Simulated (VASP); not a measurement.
Ab initio molecular dynamics of SnTe, 16 atoms on a 1×1×1 Γ-centred mesh, 50 steps of 1.5 fs from the perfect lattice with velocities for 300 K (constant energy). Calculation: PBE GGA, VASP's PBE PAW potentials (set 64) (plane waves; VASP).

Last frame:

```
SnTe
1.0
    0.00000     6.32000     6.32000
    6.32000     0.00000     6.32000
    6.32000     6.32000     0.00000
Sn Te
8 8
Direct
  0.01198   0.97775   0.02746
  0.00788   0.97425   0.50117
  0.01881   0.49174   0.00039
  0.00939   0.50439   0.49271
  0.49051   0.01037   0.98976
  0.54505   0.98331   0.49180
  0.49136   0.48717   0.01351
  0.50185   0.47950   0.51329
  0.26622   0.29621   0.21120
  0.24546   0.30861   0.73957
  0.23058   0.70562   0.28706
  0.23849   0.72708   0.73779
  0.70700   0.24158   0.28476
  0.70905   0.22262   0.78168
  0.75582   0.79153   0.23602
  0.77591   0.79190   0.69395
```

Question: Give the radial distribution function of this frame (0.1 Å smoothing).

Answer: 
(r (Å), g(r)): (0.900, 0.00); (1.000, 0.00); (1.100, 0.00); (1.200, 0.00); (1.300, 0.00); (1.400, 0.00); (1.500, 0.00); (1.600, 0.00); (1.700, 0.00); (1.800, 0.00); (1.900, 0.00); (2.000, 0.00); (2.100, 0.00); (2.200, 0.00); (2.300, 0.00); (2.400, 0.04); (2.500, 0.29); (2.600, 0.89); (2.700, 1.38); (2.800, 1.41); (2.900, 1.42); (3.000, 1.62); (3.100, 1.74); (3.200, 1.53); (3.300, 1.22); (3.400, 1.01); (3.500, 1.03); (3.600, 1.05); (3.700, 0.81); (3.800, 0.62); (3.900, 0.70); (4.000, 0.91); (4.100, 1.21); (4.200, 1.50); (4.300, 1.61); (4.400, 1.64); (4.500, 1.59); (4.600, 1.49); (4.700, 1.29); (4.800, 0.99); (4.900, 0.85); (5.000, 0.98)
The highest peak lies at 3.10 Å.

Over the second half of the run the temperature averaged 2230 K and the pressure 8.8 GPa; the conserved energy drifted by -0.2 meV/atom. The run is too short for converged averages, and the Γ point alone is far too coarse for so small a cell: with it the perfect lattice is strongly unstable, and the potential energy released as it distorts heats the run far above its starting 300 K. The heating, much of the pressure and the large displacements are artefacts of this sampling, so the g(r) describes this frame only, not real SnTe at 300 K or its slight low-temperature distortion.

The cell is a supercell, built from SnTe (rock salt, which distorts at low temperature). Its lattice is the typed one, not relaxed at this level.
